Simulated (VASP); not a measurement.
# SnGeTe3 (R-3) in VASP: further runs

The runs below take SnGeTe3 through equation of state, with PBE.

Everything below comes from runs of VASP 6.6.1. Logs are shortened: lines on timing, memory, paths and dates and some standing lists are left out, and cuts for length are marked.

## (1) The structure

Symmetry: R-3, No. 148, trigonal system. The conventional cell has a = 7.235 Å, b = 7.235 Å, c = 22.085 Å, α = 90.00°, β = 90.00°, γ = 120.00°. Around Sn (site symmetry 3) lie 6 Te at 3.12 Å. Around Ge (site symmetry 3) lie 1 Ge at 2.47 Å and 3 Te at 2.62 Å. Around Te (site symmetry 1) lie 1 Ge at 2.62 Å.

The cell was built by a generator and needn't be a form met in nature.

## (2) Equation of state, PBE, 33.37 Å³/atom

INCAR reads:

```
ALGO = Normal
EDIFF = 1E-6
EDIFFG = -0.02
ENCUT = 520
GGA = PE
IBRION = 2
ISIF = 4
ISMEAR = 0
KPAR = 8
LASPH = T
LCHARG = F
LREAL = F
LWAVE = F
NELM = 100
NSW = 30
PREC = Accurate
SIGMA = 0.1
```

KPOINTS reads:

```
k-points
0
Gamma
  6 6 6
```

POSCAR reads:

```
SnGeTe3
1.0
    3.6175710000      2.0886060000      7.3616600000
   -3.6175710000      2.0886060000      7.3616600000
    0.0000000000     -4.1772110000      7.3616600000
Sn Ge Te
2 2 6
Direct
    0.6663460000      0.6663460000      0.6663460000
    0.3336540000      0.3336540000      0.3336540000
    0.9440790000      0.9440790000      0.9440790000
    0.0559210000      0.0559210000      0.0559210000
    0.5628710000      0.2527260000      0.9084980000
    0.2527260000      0.9084980000      0.5628710000
    0.4371290000      0.7472740000      0.0915020000
    0.7472740000      0.0915020000      0.4371290000
    0.9084980000      0.5628710000      0.2527260000
    0.0915020000      0.4371290000      0.7472740000
```

Potentials or basis: VASP PAW PBE potentials, release 64 (Sn_d, Ge_d, Te).

Started as:

```bash
cat potpaw_PBE.64/Sn_d/POTCAR potpaw_PBE.64/Ge_d/POTCAR potpaw_PBE.64/Te/POTCAR > POTCAR
mpirun -np 8 vasp_std > vasp.out
```

OUTCAR:

```text
EDIFF = 1E-6
   EDIFFG = -0.02
   ENCUT = 520
   GGA = PE
   IBRION = 2
   ISIF = 4
   ISMEAR = 0
   LASPH = T
   LREAL = F
   NELM = 100
   NSW = 30
   PREC = Accurate

 ion  position               nearest neighbor table
   1  0.666  0.666  0.666-   9 3.12   6 3.12   5 3.12   7 3.12  10 3.12   8 3.12
   2  0.334  0.334  0.334-  10 3.12   8 3.12   7 3.12   5 3.12   9 3.12   6 3.12
   3  0.944  0.944  0.944-   4 2.47   5 2.62   6 2.62   9 2.62
   4  0.056  0.056  0.056-   3 2.47   7 2.62   8 2.62  10 2.62
   5  0.563  0.253  0.908-   3 2.62   1 3.12   2 3.12
   6  0.253  0.908  0.563-   3 2.62   1 3.12   2 3.12
   7  0.437  0.747  0.092-   4 2.62   2 3.12   1 3.12
   8  0.747  0.092  0.437-   4 2.62   2 3.12   1 3.12
   9  0.908  0.563  0.253-   3 2.62   1 3.12   2 3.12
  10  0.092  0.437  0.747-   4 2.62   2 3.12   1 3.12

  LATTYP: Found a trigonal (rhomboedric) cell.
 ALAT       =     8.4642266581
 COS(alpha) =     0.6346664247

  Lattice vectors:

 A1 = (   3.6175710000,   2.0886060000,   7.3616600000)
 A2 = (  -3.6175710000,   2.0886060000,   7.3616600000)
 A3 = (   0.0000000000,  -4.1772110000,   7.3616600000)

Analysis of symmetry for initial positions (statically):
=====================================================================
 Subroutine PRICEL returns:
 Original cell was already a primitive cell.

 Routine SETGRP: Setting up the symmetry group for a
 trigonal (rhombohedral) supercell.

 Subroutine GETGRP returns: Found  6 space group operations
 (whereof  6 operations were pure point group operations)
 out of a pool of 12 trial point group operations.

The static configuration has the point symmetry S_6 .

Analysis of symmetry for dynamics (positions and initial velocities):
=====================================================================
 Subroutine PRICEL returns:
 Original cell was already a primitive cell.

 Routine SETGRP: Setting up the symmetry group for a
 trigonal (rhombohedral) supercell.

 Subroutine GETGRP returns: Found  6 space group operations
 (whereof  6 operations were pure point group operations)
 out of a pool of 12 trial point group operations.

The dynamic configuration has the point symmetry S_6 .

 Subroutine INISYM returns: Found  6 space group operations
 (whereof  6 operations are pure point group operations),
 and found     1 'primitive' translations

----------------------------------------------------------------------------------------

                                     Primitive cell

  volume of cell :     333.7341

  direct lattice vectors                    reciprocal lattice vectors
     3.617571000  2.088606000  7.361660000     0.138214288  0.079798053  0.045279639
    -3.617571000  2.088606000  7.361660000    -0.138214288  0.079798053  0.045279639
     0.000000000 -4.177211000  7.361660000     0.000000000 -0.159596107  0.045279650

  length of vectors
     8.464226658  8.464226658  8.464226468     0.165895040  0.165895040  0.165895039

  position of ions in fractional coordinates (direct lattice)
     0.666346000  0.666346000  0.666346000
     0.333654000  0.333654000  0.333654000
     0.944079000  0.944079000  0.944079000
     0.055921000  0.055921000  0.055921000
     0.562871000  0.252726000  0.908498000
     0.252726000  0.908498000  0.562871000
     0.437129000  0.747274000  0.091502000
     0.747274000  0.091502000  0.437129000
     0.908498000  0.562871000  0.252726000
     0.091502000  0.437129000  0.747274000

  ion indices of the primitive-cell ions
   primitive index   ion index
                 1           1
                 2           2
                 3           3
                 4           4
                 5           5
                 6           6
                 7           7
                 8           8
                 9           9
                10          10

----------------------------------------------------------------------------------------

 KPOINTS: k-points

Automatic generation of k-mesh.
 Grid dimensions read from file:
 generate k-points for:    6    6    6

 Generating k-lattice:

  Cartesian coordinates                     Fractional coordinates (reciprocal lattice)
     0.023035715  0.013299676  0.007546606     0.166666667  0.000000000  0.000000000
    -0.023035715  0.013299676  0.007546606     0.000000000  0.166666667  0.000000000
     0.000000000 -0.026599351  0.007546608    -0.000000000 -0.000000000  0.166666667

  Length of vectors
     0.027649173  0.027649173  0.027649173

  Shift w.r.t. Gamma in fractional coordinates (k-lattice)
     0.000000000  0.000000000  0.000000000

 Subroutine IBZKPT returns following result:
 ===========================================

 Found     40 irreducible k-points:

 Following reciprocal coordinates:
            Coordinates               Weight
  0.000000  0.000000  0.000000      1.000000
  0.166667  0.000000  0.000000      6.000000
  0.333333  0.000000  0.000000      6.000000
  0.500000 -0.000000  0.000000      3.000000
  0.166667  0.166667  0.000000      6.000000
  0.333333  0.166667  0.000000      6.000000
[... 16 lines left out ...]
  0.333333  0.333333  0.166667      6.000000
  0.500000  0.333333  0.166667      6.000000
 [... further k-points ...]
   k-points           NKPTS =     40   k-points in BZ     NKDIM =     40   number of bands    NBANDS=     55
   number of dos      NEDOS =    301   number of ions     NIONS =     10
   total plane-waves  NPLWV = 262144
   dimension x,y,z NGX =    64 NGY =   64 NGZ =   64
   dimension x,y,z NGXF=   128 NGYF=  128 NGZF=  128
   ions per type =               2   2   6
   NGX,Y,Z   is equivalent  to a cutoff of  12.57, 12.57, 12.57 a.u.
   NGXF,Y,Z  is equivalent  to a cutoff of  25.14, 25.14, 25.14 a.u.
 SYSTEM =  unknown system
   PREC   = accura    normal or accurate (medium, high low for compatibility)
   ISTART =      0    job   : 0-new  1-cont  2-samecut
   ICHARG =      2    charge: 1-file 2-atom 10-const
   ISPIN  =      1    spin polarized calculation?
   LNONCOLLINEAR =      F non collinear calculations
   LSORBIT =      F    spin-orbit coupling
   LASPH  =      T    aspherical Exc in radial PAW
   ENCUT  =  520.0 eV  38.22 Ry    6.18 a.u.  15.74 15.74 15.74*2*pi/ulx,y,z
   NELM   =    100;   NELMIN=  2; NELMDL= -5     # of ELM steps
   EDIFF  = 0.1E-05   stopping-criterion for ELM
   LREAL  =      F    real-space projection
   EDIFFG = -.2E-01   stopping-criterion for IOM
   NSW    =     30    number of steps for IOM
   IBRION =      2    ionic relax: 0-MD 1-quasi-New 2-CG
   NFREE  =      1    steps in history (QN), initial steepest desc. (CG)
   ISIF   =      4    stress and relaxation
   ISYM   =      2    0-nonsym 1-usesym 2-fastsym
   POTIM  = 0.5000    time-step for ionic-motion
   TEBEG  =    0.0;   TEEND  =   0.0 temperature during run
   PSTRESS=    0.0 pullay stress
   NELECT =      92.0000    total number of electrons
   NUPDOWN=      -1.0000    fix difference up-down
   EMIN   =  10.00;   EMAX   =-10.00  energy-range for DOS
   EFERMI =   0.00;   METHOD = LEGACY
   ISMEAR =     0;   SIGMA  =   0.10  broadening in eV -4-tet -1-fermi 0-gaus
   EFERMI_NEDOS =   21; number of points for ismear=-14 and -15
   IALGO  =     38    algorithm
   IMIX   =      4    mixing-type and parameters
     AMIX     =   0.40;   BMIX     =  1.00
     AMIX_MAG =   1.60;   BMIX_MAG =  1.00
  volume/ion in A,a.u.               =      33.37       225.21
  Fermi-wavevector in a.u.,A,eV,Ry     =   1.065460  2.013428 15.445410  1.135206
  Thomas-Fermi vector in A             =   2.201013
   LORBIT       =      0    0 simple, 1 ext, 2 COOP (PROOUT), +10 PAW based schemes
   GGA     = PE    functional components
   LHFCALC =     F    Hartree Fock is set to
   AEXX    =    0.0000 exact exchange contribution
   IVDW    =     0    specifies the selected vdW correction
   LEPSILON=     F    determine dielectric tensor
   LRPA    =     F    only Hartree local field effects (RPA)
 conjugate gradient relaxation of ions
 non-spin polarized calculation
 Gauss-broadening in eV      SIGMA  =   0.10
  energy-cutoff  :      520.00
  volume of cell :      333.73
 maximum number of plane-waves:      9069
   NGX = 31   NGY = 31   NGZ = 31

 number of electron      91.9999991 magnetization

 Free energy of the ion-electron system (eV)
  ---------------------------------------------------
  ext. energy  EPLUGINS =         0.00000000
  ---------------------------------------------------
  free energy    TOTEN  =       -36.97930406 eV

  energy without entropy =      -36.96154072  energy(sigma->0) =      -36.97042239

 E-fermi :   4.8831     XC(G=0):  -8.9374

 val. band max:        4.8766572765   @ k =  -0.1667   0.1667   0.1667
 cond. band min:       4.9139151105   @ k =  -0.1667   0.5000   0.1667
 fundamental gap:      0.0372578341
 Fermi energy:         4.8830931006

 k-point     1 :       0.0000    0.0000    0.0000
  band No.  band energies     occupation
      1     -20.1487      2.00000
      2     -20.0745      2.00000
      3     -20.0745      2.00000
      4     -20.0552      2.00000
      5     -20.0552      2.00000
      6     -20.0410      2.00000
[... 47 lines left out ...]
     54       7.5633      0.00000
     55       7.6887      0.00000

 k-point     2 :       0.1667    0.0000    0.0000
  band No.  band energies     occupation
      1     -20.1487      2.00000
      2     -20.0745      2.00000
      3     -20.0745      2.00000
      4     -20.0552      2.00000
      5     -20.0552      2.00000
      6     -20.0410      2.00000
[... 47 lines left out ...]
     54       7.6115      0.00000
     55       8.0805      0.00000
[... 1216 lines left out ...]
     54       7.9421      0.00000
     55       8.3057      0.00000

 k-point    24 :       0.5000    0.3333    0.1667
  band No.  band energies     occupation
      1     -20.1487      2.00000
      2     -20.0745      2.00000
      3     -20.0745      2.00000
      4     -20.0552      2.00000
      5     -20.0552      2.00000
      6     -20.0410      2.00000
[... 47 lines left out ...]
     54       8.1367      0.00000
     55       8.2452      0.00000

 [... further k-points ...]
[... 5 lines left out ...]
  --------------------------------------------------------------------------------------
  -------------------------------------------------------------------------------------
  Total        0.0289620      0.0289620     -0.0027956     -0.0000001     -0.0000000      0.0000000
  in kB        0.1390395      0.1390395     -0.0134212     -0.0000003     -0.0000000      0.0000000
  external PRESSURE =       0.0882193 kB  Pullay stress =       0.0000000 kB

 VOLUME and BASIS-vectors are now :
 -----------------------------------------------------------------------------
  energy-cutoff  :      520.00
  volume of cell :      333.73
      direct lattice vectors                 reciprocal lattice vectors
     3.617571000  2.088606000  7.361660000     0.138214288  0.079798053  0.045279639
    -3.617571000  2.088606000  7.361660000    -0.138214288  0.079798053  0.045279639
     0.000000000 -4.177211000  7.361660000     0.000000000 -0.159596107  0.045279650

 POSITION                                       TOTAL-FORCE (eV/Angst)
 -----------------------------------------------------------------------------------
      0.00000      0.00000     14.71624        -0.000000      0.000000      0.009169
      0.00000      0.00000      7.36874        -0.000000     -0.000000     -0.009169
      0.00000      0.00000     20.84997        -0.000000     -0.000000     -0.007807
      0.00000      0.00000      1.23501        -0.000000      0.000000      0.007807
      1.12197     -2.09153     12.69220        -0.004860      0.001418      0.001283
     -2.37230      0.07411     12.69220         0.003658      0.003500      0.001283
     -1.12197      2.09153      9.39278         0.004860     -0.001418     -0.001283
      2.37230     -0.07411      9.39278        -0.003658     -0.003500     -0.001283
      1.25033      2.01742     12.69220         0.001202     -0.004918      0.001283
     -1.25033     -2.01742      9.39278        -0.001202      0.004918     -0.001283
 -----------------------------------------------------------------------------------
    total drift:                               -0.000000      0.000000     -0.000000

  FREE ENERGIE OF THE ION-ELECTRON SYSTEM (eV)
  ---------------------------------------------------
  free  energy   TOTEN  =       -36.9793040623 eV

  energy  without entropy=      -36.9615407218  energy(sigma->0) =      -36.97042239

 reached required accuracy - stopping structural energy minimisation
```

Run time: 3.3 min. Hardware: 8 MPI ranks of Intel Xeon 6975P-C (Granite Rapids), shared host; peak memory 0.98 GiB.

Results:

```
Free energy            : -36.9793 eV
Pressure               : 0.0 GPa
Largest force          : 0.009 eV/Å
Band gap on the k mesh : none (metal or under the smearing width)
```

## (3) Equation of state, PBE, 32.37 Å³/atom (volume scaled by 0.97)

INCAR is that of step 2.

KPOINTS is that of step 2.

POSCAR, as its differences from that of step 2:

```diff
@@ -2,5 +2,5 @@
 1.0
-    3.6175710000      2.0886060000      7.3616600000
-   -3.6175710000      2.0886060000      7.3616600000
-    0.0000000000     -4.1772110000      7.3616600000
+    3.5810273803      2.0675075272      7.2872947137
+   -3.5810273803      2.0675075272      7.2872947137
+    0.0000000000     -4.1350140645      7.2872947137
 Sn Ge Te
```

Potentials or basis: VASP PAW PBE potentials, release 64 (Sn_d, Ge_d, Te).

Started as:

```bash
cat potpaw_PBE.64/Sn_d/POTCAR potpaw_PBE.64/Ge_d/POTCAR potpaw_PBE.64/Te/POTCAR > POTCAR
mpirun -np 8 vasp_std > vasp.out
```

Wall time 19 min (8 MPI ranks of Intel Xeon 6975P-C (Granite Rapids), shared host); peak memory 1.1 GiB.

Results (log left out):

| Quantity | Value |
| --- | --- |
| Free energy | -36.9645 eV |
| Pressure | 0.5 GPa |
| Largest force | 0.007 eV/Å |
| Band gap on the k mesh | none (metal or under the smearing width) |

## (4) Equation of state, PBE, 34.37 Å³/atom (volume scaled by 1.03)

INCAR is that of step 3.

KPOINTS is that of step 3.

POSCAR, as its differences from that of step 3:

```diff
@@ -2,5 +2,5 @@
 1.0
-    3.5810273803      2.0675075272      7.2872947137
-   -3.5810273803      2.0675075272      7.2872947137
-    0.0000000000     -4.1350140645      7.2872947137
+    3.6533908642      2.1092866123      7.4345524633
+   -3.6533908642      2.1092866123      7.4345524633
+    0.0000000000     -4.2185722147      7.4345524633
 Sn Ge Te
```

Started as:

```bash
cat potpaw_PBE.64/Sn_d/POTCAR potpaw_PBE.64/Ge_d/POTCAR potpaw_PBE.64/Te/POTCAR > POTCAR
mpirun -np 8 vasp_std > vasp.out
```

It took 15 min on 8 MPI ranks of Intel Xeon 6975P-C (Granite Rapids), shared host; peak memory 1.1 GiB.

Results (log left out):

```yaml
Free_energy: -36.9722 eV
Pressure: -0.2 GPa
Largest_force: 0.007 eV/Å
Band_gap_on_the_k_mesh: none (metal or under the smearing width)
```

## (5) Equation of state, PBE, 31.37 Å³/atom (volume scaled by 0.94)

INCAR is that of step 4.

KPOINTS is that of step 4.

POSCAR, as its differences from that of step 4:

```diff
@@ -2,5 +2,5 @@
 1.0
-    3.6533908642      2.1092866123      7.4345524633
-   -3.6533908642      2.1092866123      7.4345524633
-    0.0000000000     -4.2185722147      7.4345524633
+    3.5437222989      2.0459694242      7.2113798731
+   -3.5437222989      2.0459694242      7.2113798731
+    0.0000000000     -4.0919378688      7.2113798731
 Sn Ge Te
```

Started as:

```bash
cat potpaw_PBE.64/Sn_d/POTCAR potpaw_PBE.64/Ge_d/POTCAR potpaw_PBE.64/Te/POTCAR > POTCAR
mpirun -np 8 vasp_std > vasp.out
```

It took 16 min on 8 MPI ranks of Intel Xeon 6975P-C (Granite Rapids), shared host; peak memory 1 GiB.

The run converged. Its results:

* Free energy: -36.9119 eV
* Pressure: 1.2 GPa
* Largest force: 0.008 eV/Å
* Band gap on the k mesh: none (metal or under the smearing width)

## (6) Equation of state, PBE, 35.38 Å³/atom (volume scaled by 1.06)

INCAR is that of step 5.

KPOINTS is that of step 5.

POSCAR, as its differences from that of step 5:

```diff
@@ -2,5 +2,5 @@
 1.0
-    3.5437222989      2.0459694242      7.2113798731
-   -3.5437222989      2.0459694242      7.2113798731
-    0.0000000000     -4.0919378688      7.2113798731
+    3.6885217776      2.1295694586      7.5060429303
+   -3.6885217776      2.1295694586      7.5060429303
+    0.0000000000     -4.2591378976      7.5060429303
 Sn Ge Te
```

Potentials or basis: VASP PAW PBE potentials, release 64 (Sn_d, Ge_d, Te).

Started as:

```bash
cat potpaw_PBE.64/Sn_d/POTCAR potpaw_PBE.64/Ge_d/POTCAR potpaw_PBE.64/Te/POTCAR > POTCAR
mpirun -np 8 vasp_std > vasp.out
```

Run time: 17 min. Hardware: 8 MPI ranks of Intel Xeon 6975P-C (Granite Rapids), shared host; peak memory 1.1 GiB.

It converged, with:

| Property | Result |
| --- | --- |
| Free energy | -36.9545 eV |
| Pressure | -0.3 GPa |
| Largest force | 0.015 eV/Å |
| Band gap on the k mesh | none (metal or under the smearing width) |
